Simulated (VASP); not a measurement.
# GeSe (strained rocksalt): a r²SCAN single-point calculation in VASP

INCAR

```
SIGMA = 0.02
LREAL = .FALSE.
LASPH = .TRUE.
NBANDS = 17
ENCUT = 520
PREC = Accurate
NSW = 0
ISIF = 2
LCHARG = .FALSE.
ISMEAR = -1
EDIFF = 1E-7
METAGGA = R2SCAN
NELM = 120
ALGO = Normal
LWAVE = .FALSE.
IBRION = -1
```

KPOINTS

```
KPOINTS created by Atomic Simulation Environment
0
Gamma
8 8 8
0 0 0
```

KPOINTS_OPT

```
special points
8
Reciprocal
0.0000000000 0.0000000000 0.0000000000 1
0.5000000000 0.0000000000 0.5000000000 1
0.6250000000 0.2500000000 0.6250000000 1
0.3750000000 0.3750000000 0.7500000000 1
0.5000000000 0.5000000000 0.5000000000 1
0.5000000000 0.2500000000 0.7500000000 1
-0.0078120000 0.0078120000 -0.5000000000 1
0.4947920000 -0.5000000000 -0.4947920000 1
```

POSCAR

```
Ge Se
 1.0000000000000000
    -0.0679881251000000    2.7991202516000002    2.7991202516000002
     2.7991202516000002   -0.0679881251000000    2.7991202516000002
     2.7991202516000002    2.7991202516000002   -0.0679881251000000
 Ge  Se
   1   1
Cartesian
  0.0000000000000000  0.0000000000000000  0.0000000000000000
  2.7651261890500001  2.7651261890500001  2.7651261890500001
```

VASP ran with the recommended PBE PAW datasets (20 valence electrons in the cell).

Command

```
mpirun -np 1 vasp_std
```

OSZICAR

```
N       E                     dE             d eps       ncg     rms          rms(c)
DAV:   1     0.978853715039E+02    0.97885E+02   -0.10340E+04  2422   0.247E+03
DAV:   2    -0.161872204788E+02   -0.11407E+03   -0.10966E+03  2443   0.480E+02
DAV:   3    -0.307633725276E+02   -0.14576E+02   -0.14474E+02  2541   0.105E+02
DAV:   4    -0.311299982088E+02   -0.36663E+00   -0.36627E+00  2782   0.165E+01
DAV:   5    -0.311346816334E+02   -0.46834E-02   -0.46831E-02  2712   0.226E+00    0.330E+00
DAV:   6    -0.284368514912E+02    0.26978E+01   -0.56284E-01  2582   0.946E+00    0.227E+00
DAV:   7    -0.284421892106E+02   -0.53377E-02   -0.94352E-02  2773   0.259E+00    0.919E-01
DAV:   8    -0.284463103432E+02   -0.41211E-02   -0.67029E-03  2908   0.946E-01    0.228E-01
DAV:   9    -0.284469527360E+02   -0.64239E-03   -0.93094E-04  2663   0.232E-01    0.884E-02
DAV:  10    -0.284469618603E+02   -0.91243E-05   -0.18657E-04  3138   0.213E-01    0.205E-02
DAV:  11    -0.284469770747E+02   -0.15214E-04   -0.17807E-05  2613   0.376E-02    0.193E-02
DAV:  12    -0.284469738013E+02    0.32734E-05   -0.17601E-05  3014   0.692E-02    0.717E-04
DAV:  13    -0.284469739038E+02   -0.10247E-06   -0.48433E-07  2392   0.616E-03    0.562E-04
DAV:  14    -0.284469737844E+02    0.11933E-06   -0.35370E-08  1576   0.215E-03    0.267E-04
DAV:  15    -0.284469737862E+02   -0.17917E-08   -0.69409E-09  1231   0.648E-04
   1 F= -.28446974E+02 E0= -.28446833E+02  d E =-.281165E-03
       N       E                     dE             ncg
DAV:   1     0.145782019156E+04   -0.54452E+04      291
DAV:   2     0.517091808888E+03   -0.94073E+03      304
DAV:   3     0.403060701690E+03   -0.11403E+03      330
DAV:   4     0.400349899771E+03   -0.27108E+01      373
DAV:   5     0.400312841153E+03   -0.37059E-01      326
DAV:   6     0.400311976510E+03   -0.86464E-03      355
DAV:   7     0.400311943488E+03   -0.33022E-04      349
DAV:   8     0.400311942752E+03   -0.73600E-06      348
DAV:   9     0.400311942724E+03   -0.27198E-07      245
```

From OUTCAR

```
k-points           NKPTS =     65   k-points in BZ     NKDIM =     65   number of bands    NBANDS=     17

   NELECT =      20.0000    total number of electrons

   dimension x,y,z NGX =    30 NGY =   30 NGZ =   30
   dimension x,y,z NGXF=    60 NGYF=   60 NGZF=   60

  energy-cutoff  :      520.00
  volume of cell :       45.46
      direct lattice vectors                 reciprocal lattice vectors
    -0.067988125  2.799120252  2.799120252    -0.172247787  0.176535680  0.176535680
     2.799120252 -0.067988125  2.799120252     0.176535680 -0.172247787  0.176535680
     2.799120252  2.799120252 -0.067988125     0.176535680  0.176535680 -0.172247787

 k-points in reciprocal lattice and weights: KPOINTS created by Atomic Simulation Env
   0.00000000  0.00000000  0.00000000       0.002
   0.12500000  0.00000000 -0.00000000       0.012
   0.25000000  0.00000000 -0.00000000       0.012
   0.37500000  0.00000000  0.00000000       0.012
   0.50000000  0.00000000 -0.00000000       0.006
   0.12500000  0.12500000  0.00000000       0.012
   0.25000000  0.12500000  0.00000000       0.023
   0.37500000  0.12500000 -0.00000000       0.023
   ...

 E-fermi :   5.0935

 k-point     1 :       0.0000    0.0000    0.0000
  band No.  band energies     occupation
      1     -21.1034      2.00000
      2     -21.1034      2.00000
      3     -21.0977      2.00000
      4     -21.0977      2.00000
      5     -21.0971      2.00000
      6     -10.5475      2.00000
      7      -0.8145      2.00000
      8       2.2357      2.00000
      9       2.2357      2.00000
     10       2.6080      2.00000
     11       8.9358      0.00000
     12       9.1011      0.00000
     13       9.1011      0.00000
     14      11.1461      0.00000
     15      11.1461      0.00000
     16      11.7181      0.00000
     17      13.6204      0.00000

 k-point     2 :       0.1250    0.0000   -0.0000
  band No.  band energies     occupation
      1     -21.1038      2.00000
      2     -21.1036      2.00000
      3     -21.0975      2.00000
      4     -21.0972      2.00000
      5     -21.0966      2.00000
      6     -10.3942      2.00000
      7      -1.6182      2.00000
      8       2.2646      2.00000
      9       2.5608      2.00000
     10       2.8602      2.00000
     11       8.1764      0.00000
     12       8.2847      0.00000
     13       8.4087      0.00000
     14      11.2848      0.00000
     15      11.5436      0.00000
     16      12.0733      0.00000
     17      14.7536      0.00000

 k-point     3 :       0.2500    0.0000   -0.0000
  band No.  band energies     occupation
      1     -21.1049      2.00000
      2     -21.1043      2.00000
      3     -21.0971      2.00000
      4     -21.0959      2.00000
      5     -21.0953      2.00000
      6      -9.9662      2.00000
      7      -3.0886      2.00000
      8       2.3642      2.00000
      9       2.6147      2.00000
     10       3.7103      2.00000
     11       6.9180      0.00000
     12       6.9554      0.00000
     13       7.1982      0.00000
     14      11.8504      0.00000
     15      12.6598      0.00000
     16      13.2508      0.00000
     17      17.1975      0.00000

 k-point     4 :       0.3750    0.0000    0.0000
  band No.  band energies     occupation
      1     -21.1060      2.00000
      2     -21.1051      2.00000
      3     -21.0967      2.00000
      4     -21.0945      2.00000
      5     -21.0937      2.00000
      6      -9.4025      2.00000
      7      -4.4089      2.00000
      8       2.5251      2.00000
      9       2.7011      2.00000
     10       4.4230      2.00000
     11       5.8918      0.00000
     12       5.9229      0.00000
     13       6.1649      0.00000
     14      13.1945      0.00000
     15      14.4110      0.00000
     16      15.1043      0.00000
     17      17.5709      0.00000

 k-point     5 :       0.5000    0.0000   -0.0000
  band No.  band energies     occupation
      1     -21.1065      2.00000
      2     -21.1054      2.00000
      3     -21.0966      2.00000
      4     -21.0939      2.00000
      5     -21.0930      2.00000
      6      -9.0928      2.00000
      7      -4.9879      2.00000
      8       2.6213      2.00000
      9       2.7584      2.00000
     10       5.0967      0.91983
     11       5.1204      0.41351
     12       5.5202      0.00000
     13       5.7297      0.00000
     14      14.7329      0.00000
     15      15.8465      0.00000
     16      16.3891      0.00000
     17      17.1421      0.00000

 k-point     6 :       0.1250    0.1250    0.0000
  band No.  band energies     occupation
      1     -21.1046      2.00000
      2     -21.1030      2.00000
      3     -21.0979      2.00000
      4     -21.0967      2.00000
      5     -21.0963      2.00000
      6     -10.3409      2.00000
      7      -1.6643      2.00000
      8       1.8868      2.00000
      9       2.1426      2.00000
     10       3.5728      2.00000
     11       6.7813      0.00000
     12       9.0612      0.00000
     13       9.1663      0.00000
     14      10.4358      0.00000
     15      12.2290      0.00000
     16      12.5853      0.00000
     17      13.8628      0.00000

 k-point     7 :       0.2500    0.1250    0.0000
  band No.  band energies     occupation
      1     -21.1059      2.00000
      2     -21.1031      2.00000
      3     -21.0978      2.00000
      4     -21.0957      2.00000
      5     -21.0951      2.00000
      6     -10.0040      2.00000
      7      -2.6701      2.00000
      8       1.8194      2.00000
      9       1.9750      2.00000
     10       3.8468      2.00000
     11       5.9993      0.00000
     12       8.4416      0.00000
     13       8.6915      0.00000
     14      10.3517      0.00000
     15      13.2588      0.00000
     16      13.8674      0.00000
     17      15.2502      0.00000

 k-point     8 :       0.3750    0.1250   -0.0000
  band No.  band energies     occupation
      1     -21.1070      2.00000
      2     -21.1039      2.00000
      3     -21.0972      2.00000
      4     -21.0947      2.00000
      5     -21.0935      2.00000
      6      -9.4796      2.00000
      7      -3.9349      2.00000
      8       1.8650      2.00000
      9       2.0068      2.00000
     10       3.3836      2.00000
     11       6.2609      0.00000
     12       7.3569      0.00000
     13       7.8168      0.00000
     14      11.1891      0.00000
     15      14.7319      0.00000
     16      15.7319      0.00000
     17      17.4396      0.00000

 k-point     9 :       0.5000    0.1250   -0.0000
  band No.  band energies     occupation
      1     -21.1073      2.00000
      2     -21.1048      2.00000
      3     -21.0964      2.00000
      4     -21.0942      2.00000
      5     -21.0929      2.00000
      6      -9.0541      2.00000
      7      -4.7631      2.00000
      8       1.5652      2.00000
      9       2.2074      2.00000
     10       3.5193      2.00000
     11       6.2458      0.00000
     12       6.5583      0.00000
     13       7.4644      0.00000
     14      12.8567      0.00000
     15      15.5985      0.00000
     16      16.6788      0.00000
     17      17.2980      0.00000

 k-point    10 :      -0.3750    0.1250   -0.0000
  band No.  band energies     occupation
      1     -21.1065      2.00000
      2     -21.1052      2.00000
      3     -21.0962      2.00000
      4     -21.0942      2.00000
      5     -21.0935      2.00000
      6      -9.1625      2.00000
      7      -4.5967      2.00000
      8       1.2001      2.00000
      9       2.6274      2.00000
     10       4.1588      2.00000
     11       5.7448      0.00000
     12       6.0274      0.00000
     13       8.0279      0.00000
     14      13.3790      0.00000
     15      14.7803      0.00000
     16      15.3681      0.00000
     17      17.2602      0.00000

 k-point    11 :      -0.2500    0.1250   -0.0000
  band No.  band energies     occupation
      1     -21.1053      2.00000
      2     -21.1049      2.00000
      3     -21.0967      2.00000
      4     -21.0951      2.00000
      5     -21.0947      2.00000
      6      -9.6743      2.00000
      7      -3.6083      2.00000
      8       1.1787      2.00000
      9       2.9188      2.00000
     10       4.5267      2.00000
     11       5.7982      0.00000
     12       6.0382      0.00000
     13       8.7671      0.00000
     14      12.0005      0.00000
     15      13.0584      0.00000
     16      15.1036      0.00000
     17      16.0932      0.00000

 ...

  Total       -0.4179617     -0.4179617     -0.4179617      0.1989840      0.1989840      0.1989840
  in kB      -14.7303789    -14.7303789    -14.7303789      7.0128676      7.0128676      7.0128676
  external PRESSURE =     -14.7303789 kB  Pullay stress =       0.0000000 kB

 POSITION                                       TOTAL-FORCE (eV/Angst)
 -----------------------------------------------------------------------------------
      0.00000      0.00000      0.00000         0.000000      0.000000      0.000000
      2.76513      2.76513      2.76513        -0.000000     -0.000000     -0.000000
 -----------------------------------------------------------------------------------
    total drift:                               -0.000000      0.000000      0.000000

  FREE ENERGIE OF THE ION-ELECTRON SYSTEM (eV)
  ---------------------------------------------------
  free  energy   TOTEN  =       -28.4469737862 eV

  energy  without entropy=      -28.4466926216  energy(sigma->0) =      -28.44683320
```

* gap between bands v and c: -0.23 eV (bands overlap: a metal)
* least direct gap: 0.02 eV
* pressure: -1.5 GPa

Band v is the last that the valence electrons fill when counted band by band, and c is the next.

The run took about 2.6 min on one core of a shared host (Intel Xeon Platinum 8488C) and held 0.22 GiB at most.
